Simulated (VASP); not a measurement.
# TbO (Pm-3m) in VASP: notebook, part 2 of 2

VASP 6.6.1.

## 5. Single point, r2SCAN, collinear spin, random start

Contents of INCAR:

```
PREC = Accurate ; ENCUT = 520
EDIFF = 1E-7 ; ISMEAR = 0
SIGMA = 0.05 ; LREAL = F
LASPH = T ; NELM = 100
ALGO = Normal ; ISIF = 2
LWAVE = F ; LCHARG = T
ISPIN = 2 ; MAGMOM = 4.97 0
LORBIT = 11 ; LMAXMIX = 6
METAGGA = R2SCAN ; LMIXTAU = T
LELF = T ; LVHAR = T
```

Contents of KPOINTS:

```
regular mesh
0
Gamma
  7 7 7
```

Contents of POSCAR:

```
TbO
1.0
    2.7838380500      0.0000000000      0.0000000000
    0.0000000000      2.7838380500      0.0000000000
    0.0000000000      0.0000000000      2.7838380500
Tb O
1 1
Direct
    0.0000000000      0.0000000000      0.0000000000
    0.5000000000      0.5000000000      0.5000000000
```

Potentials or basis: VASP PAW PBE potentials, release 64 (Tb, O).

Run with:

```bash
$ cat potpaw_PBE.64/Tb/POTCAR potpaw_PBE.64/O/POTCAR > POTCAR
$ mpirun -np 1 vasp_std > vasp.out
```

OUTCAR:

```text
PREC = Accurate
   ENCUT = 520
   EDIFF = 1E-7
   ISMEAR = 0
   LREAL = F
   LASPH = T
   NELM = 100
   ISIF = 2
   ISPIN = 2
   LORBIT = 11
   METAGGA = R2SCAN

 ion  position               nearest neighbor table
   1  0.000  0.000  0.000-   2 2.41   2 2.41   2 2.41   2 2.41   2 2.41   2 2.41   2 2.41   2 2.41

   2  0.500  0.500  0.500-   1 2.41   1 2.41   1 2.41   1 2.41   1 2.41   1 2.41   1 2.41   1 2.41

  LATTYP: Found a simple cubic cell.
 ALAT       =     2.7838380500

  Lattice vectors:

 A1 = (   2.7838380500,   0.0000000000,   0.0000000000)
 A2 = (   0.0000000000,   2.7838380500,   0.0000000000)
 A3 = (   0.0000000000,   0.0000000000,   2.7838380500)

Analysis of symmetry for initial positions (statically):
=====================================================================
 Subroutine PRICEL returns:
 Original cell was already a primitive cell.

 Routine SETGRP: Setting up the symmetry group for a
 simple cubic supercell.

 Subroutine GETGRP returns: Found 48 space group operations
 (whereof 48 operations were pure point group operations)
 out of a pool of 48 trial point group operations.

The static configuration has the point symmetry O_h .

Analysis of symmetry for dynamics (positions and initial velocities):
=====================================================================
 Subroutine PRICEL returns:
 Original cell was already a primitive cell.

 Routine SETGRP: Setting up the symmetry group for a
 simple cubic supercell.

 Subroutine GETGRP returns: Found 48 space group operations
 (whereof 48 operations were pure point group operations)
 out of a pool of 48 trial point group operations.

The dynamic configuration has the point symmetry O_h .

Analysis of structural, dynamic, and magnetic symmetry:
=====================================================================
 Subroutine PRICEL returns:
 Original cell was already a primitive cell.

[... 149 lines left out ...]

  energy without entropy =      -49.01598208  energy(sigma->0) =      -49.02015021

 E-fermi :   8.4130     XC(G=0): -14.6090

 val. band max:        8.4093587588   @ k =   0.4286   0.2857   0.1429
 cond. band min:       8.4230218923   @ k =   0.2857   0.2857   0.2857
 fundamental gap:      0.0136631335
 Fermi energy:         8.4129503616

 spin component 1

 k-point     1 :       0.0000    0.0000    0.0000
  band No.  band energies     occupation
      1     -40.7297      1.00000
      2     -15.2574      1.00000
      3     -15.2573      1.00000
      4     -15.2573      1.00000
      5     -14.1021      1.00000
      6       2.4033      1.00000
[... 396 lines left out ...]
      4     -17.1518      1.00000
      5     -12.9534      1.00000
      6      -0.9126      1.00000
[... 10 lines left out ...]
     17      14.3939      0.00000
     18      14.3939      0.00000
 Fermi energy:         8.4129503616

 spin component 2

 k-point     1 :       0.0000    0.0000    0.0000
  band No.  band energies     occupation
      1     -37.6090      1.00000
      2     -13.9292      1.00000
      3     -12.9596      1.00000
      4     -12.9596      1.00000
      5     -12.9596      1.00000
      6       3.5802      1.00000
[... 397 lines left out ...]
      5     -12.8863      1.00000
      6      -0.6730      1.00000
[... 10 lines left out ...]
     17      15.2681      0.00000
     18      15.2681      0.00000

------------------------ aborting loop because EDIFF is reached ----------------------------------------

  FORCE on cell =-STRESS in cart. coord.  units (eV):
  Direction    XX          YY          ZZ          XY          YZ          ZX
  --------------------------------------------------------------------------------------
  -------------------------------------------------------------------------------------
  Total        5.7207425      5.7207425      5.7207425     -0.0000000     -0.0000000      0.0000000
  in kB      424.8455553    424.8455553    424.8455553     -0.0000000     -0.0000000      0.0000000
  external PRESSURE =     424.8455553 kB  Pullay stress =       0.0000000 kB

 VOLUME and BASIS-vectors are now :
 -----------------------------------------------------------------------------
  energy-cutoff  :      520.00
  volume of cell :       21.57
      direct lattice vectors                 reciprocal lattice vectors
     2.783838050  0.000000000  0.000000000     0.359216299  0.000000000  0.000000000
     0.000000000  2.783838050  0.000000000     0.000000000  0.359216299  0.000000000
     0.000000000  0.000000000  2.783838050     0.000000000  0.000000000  0.359216299

 POSITION                                       TOTAL-FORCE (eV/Angst)
 -----------------------------------------------------------------------------------
      0.00000      0.00000      0.00000         0.000000      0.000000      0.000000
      1.39192      1.39192      1.39192         0.000000      0.000000      0.000000
 -----------------------------------------------------------------------------------
    total drift:                                0.000000      0.000000     -0.000000

  FREE ENERGIE OF THE ION-ELECTRON SYSTEM (eV)
  ---------------------------------------------------
  free  energy   TOTEN  =       -49.0243183334 eV

  energy  without entropy=      -49.0159820800  energy(sigma->0) =      -49.02015021

 total charge

# of ion       s       p       d       f       tot
--------------------------------------------------
    1        2.039   5.662   0.934   8.057  16.692
    2        1.564   3.551   0.000   0.000   5.115
--------------------------------------------------
tot          3.602   9.214   0.934   8.057  21.807

 magnetization (x)

# of ion       s       p       d       f       tot
--------------------------------------------------
    1       -0.004  -0.078   0.197   5.819   5.933
    2       -0.001   0.011   0.000   0.000   0.010
--------------------------------------------------
tot         -0.006  -0.067   0.197   5.819   5.943
```

OSZICAR:

```text
N       E                     dE             d eps       ncg     rms          rms(c)
DAV:   1     0.106006572287E+03    0.10601E+03   -0.10278E+04  1808   0.721E+03
DAV:   2    -0.371989147225E+02   -0.14321E+03   -0.13229E+03  1824   0.465E+02
DAV:   3    -0.551168765795E+02   -0.17918E+02   -0.16974E+02  2250   0.162E+02
[... 25 lines left out ...]
DAV:  29    -0.490243166833E+02   -0.28664E-05   -0.17508E-05  2682   0.109E-01    0.342E-01
DAV:  30    -0.490243171755E+02   -0.49214E-06   -0.16210E-06  2470   0.134E-02    0.301E-01
DAV:  31    -0.490243175499E+02   -0.37440E-06   -0.30673E-07  1484   0.181E-02    0.193E-01
DAV:  32    -0.490243180750E+02   -0.52520E-06   -0.22306E-06  2308   0.331E-02    0.824E-02
DAV:  33    -0.490243183565E+02   -0.28150E-06   -0.36459E-07  1358   0.190E-02    0.280E-02
DAV:  34    -0.490243183334E+02    0.23123E-07   -0.13209E-07   914   0.127E-02
   1 F= -.49024318E+02 E0= -.49020150E+02  d E =-.833625E-02  mag=     6.1971
```

stdout:

```text
POSCAR found type information on POSCAR TbO
 POSCAR found :  2 types and       2 ions
 scaLAPACK will be used
 -----------------------------------------------------------------------------
|                                                                             |
|                                                                             |
|     You enforced a specific xc type in the INCAR file but a different       |
|     I HOPE YOU KNOW WHAT YOU ARE DOING!                                     |
|                                                                             |
 -----------------------------------------------------------------------------

 LDA part: xc-table for (None), standard interpolation
 POSCAR, INCAR and KPOINTS ok, starting setup
 FFT: planning ... GRIDC
 FFT: planning ... GRID_SOFT
 FFT: planning ... GRID
 WAVECAR not read
 entering main loop
```

Run time: 60 s. Hardware: 1 thread of Intel Xeon 6975P-C (Granite Rapids), shared host; peak memory 0.18 GiB.

What came out:

| Quantity | Value |
| --- | --- |
| Free energy | -49.0243 eV |
| Pressure | 42.5 GPa |
| Band gap on the k mesh | none (metal or under the smearing width) |
| Net moment | 6.20 μB per cell |
| Site moments | Tb +5.93; O +0.01 μB |
| Valence electrons inside the program's atomic spheres | Tb 16.69; O 5.12 |

Caveat: the magnetic or orbital state may not be the lowest; the pressure on the cell as given is tens of GPa; the PAW data sets were made with another functional, which shifts forces and pressure a little; spin-orbit coupling is left out, which moves the levels of the heavy elements; without U or exact exchange the f levels are misplaced, which can close gaps and shift moments and volumes. The state reached can hang on the start; a lower one may exist.

## 6. Single point, r2SCAN, collinear spin, ferromagnetic start

Contents of INCAR:

```
PREC = Accurate
ENCUT = 520
EDIFF = 1E-6
ISMEAR = 0
SIGMA = 0.05
LREAL = False
LASPH = True
NELM = 120
ALGO = Normal
ISIF = 2
LWAVE = False
LCHARG = False
ISPIN = 2
MAGMOM = 6 0
LORBIT = 11
NUPDOWN = 1
LMAXMIX = 6
METAGGA = R2SCAN
LMIXTAU = True
```

KPOINTS is that of step 5.

POSCAR is that of step 5.

Potentials or basis: VASP PAW PBE potentials, release 64 (Tb, O).

Run with:

```bash
$ cat potpaw_PBE.64/Tb/POTCAR potpaw_PBE.64/O/POTCAR > POTCAR
$ mpirun -np 1 vasp_std > vasp.out
```

OUTCAR:

```text
PREC = Accurate
   ENCUT = 520
   EDIFF = 1E-6
   ISMEAR = 0
   LREAL = False
   LASPH = True
   NELM = 120
   ISIF = 2
   ISPIN = 2
   LORBIT = 11
   NUPDOWN = 1
   METAGGA = R2SCAN

 ion  position               nearest neighbor table
   1  0.000  0.000  0.000-   2 2.41   2 2.41   2 2.41   2 2.41   2 2.41   2 2.41   2 2.41   2 2.41

   2  0.500  0.500  0.500-   1 2.41   1 2.41   1 2.41   1 2.41   1 2.41   1 2.41   1 2.41   1 2.41

  LATTYP: Found a simple cubic cell.
 ALAT       =     2.7838380500

  Lattice vectors:

[... 1092 lines left out ...]

 VOLUME and BASIS-vectors are now :
 -----------------------------------------------------------------------------
  energy-cutoff  :      520.00
  volume of cell :       21.57
      direct lattice vectors                 reciprocal lattice vectors
     2.783838050  0.000000000  0.000000000     0.359216299  0.000000000  0.000000000
     0.000000000  2.783838050  0.000000000     0.000000000  0.359216299  0.000000000
     0.000000000  0.000000000  2.783838050     0.000000000  0.000000000  0.359216299

 POSITION                                       TOTAL-FORCE (eV/Angst)
 -----------------------------------------------------------------------------------
      0.00000      0.00000      0.00000         0.000000      0.000000      0.000000
      1.39192      1.39192      1.39192         0.000000      0.000000      0.000000
 -----------------------------------------------------------------------------------
    total drift:                                0.000000      0.000000     -0.000000

  FREE ENERGIE OF THE ION-ELECTRON SYSTEM (eV)
  ---------------------------------------------------
  free  energy   TOTEN  =       -46.1385821728 eV

  energy  without entropy=      -46.1320771618  energy(sigma->0) =      -46.13532967

 total charge

# of ion       s       p       d       f       tot
--------------------------------------------------
    1        2.026   5.660   0.675   8.416  16.777
    2        1.566   3.559   0.000   0.000   5.124
--------------------------------------------------
tot          3.592   9.218   0.675   8.416  21.901

 magnetization (x)

# of ion       s       p       d       f       tot
--------------------------------------------------
    1        0.000   0.001   0.174   0.716   0.891
    2       -0.002  -0.017   0.000   0.000  -0.019
--------------------------------------------------
tot         -0.002  -0.017   0.174   0.716   0.871
```

stdout:

```text
POSCAR found type information on POSCAR TbO
 POSCAR found :  2 types and       2 ions
 scaLAPACK will be used
 -----------------------------------------------------------------------------
|                                                                             |
|                                                                             |
|     You enforced a specific xc type in the INCAR file but a different       |
|     I HOPE YOU KNOW WHAT YOU ARE DOING!                                     |
|                                                                             |
 -----------------------------------------------------------------------------

 LDA part: xc-table for (None), standard interpolation
 POSCAR, INCAR and KPOINTS ok, starting setup
 FFT: planning ... GRIDC
 FFT: planning ... GRID_SOFT
 FFT: planning ... GRID
 WAVECAR not read
 entering main loop
```

Run time: 76 s. Hardware: 1 thread of Intel Xeon 6975P-C (Granite Rapids), shared host; peak memory 0.18 GiB.

Results:

| Property | Result |
| --- | --- |
| Free energy | -46.1386 eV |
| Pressure | 44.4 GPa |
| Net moment | 1.00 μB per cell |
| Site moments | Tb +0.89; O -0.02 μB |
| Valence electrons inside the program's atomic spheres | Tb 16.78; O 5.12 |

Caveat: the magnetic or orbital state may not be the lowest; the moment is held away from its start; the pressure on the cell as given is tens of GPa; the PAW data sets were made with another functional, which shifts forces and pressure a little; spin-orbit coupling is left out, which moves the levels of the heavy elements; the total moment is fixed, so each spin has its own Fermi level; without U or exact exchange the f levels are misplaced, which can close gaps and shift moments and volumes. The state reached can hang on the start; a lower one may exist.

## 7. Overview

```tsv
spin	fixed moment (μB)	k mesh	supercell matrix	gap on the mesh (eV)	pressure (GPa)	moment (μB)
collinear, ferromagnetic start	-	7 × 7 × 7	-	none	42.4	6.20
collinear, antiferromagnetic start	-	7 × 7 × 4	[1, 0, 0, 0, 1, 0, 0, 0, 2]	none	44.6	0.00
collinear, zero start	-	7 × 7 × 7	-	none	42.2	1.64
collinear, random start	-	7 × 7 × 7	-	none	42.5	6.20
collinear, ferromagnetic start	1	7 × 7 × 7	-	-	44.4	1.00
```

Alike in all rows: task single point; level r2SCAN; potentials or basis VASP PAW PBE potentials, release 64 (Tb, O); cell as given; cutoff (eV) 520; smearing gaussian 0.05 eV.

Every run on the cell as given and a fine mesh finds a metal.

Caveats: the magnetic or orbital state may not be the lowest; the pressure on the cell as given is tens of GPa; the PAW data sets were made with another functional, which shifts forces and pressure a little; spin-orbit coupling is left out, which moves the levels of the heavy elements; without U or exact exchange the f levels are misplaced, which can close gaps and shift moments and volumes; the moment is held away from its start (some runs); the total moment is fixed, so each spin has its own Fermi level (some runs).

Absolute energies hang on the potentials; compare differences alone.
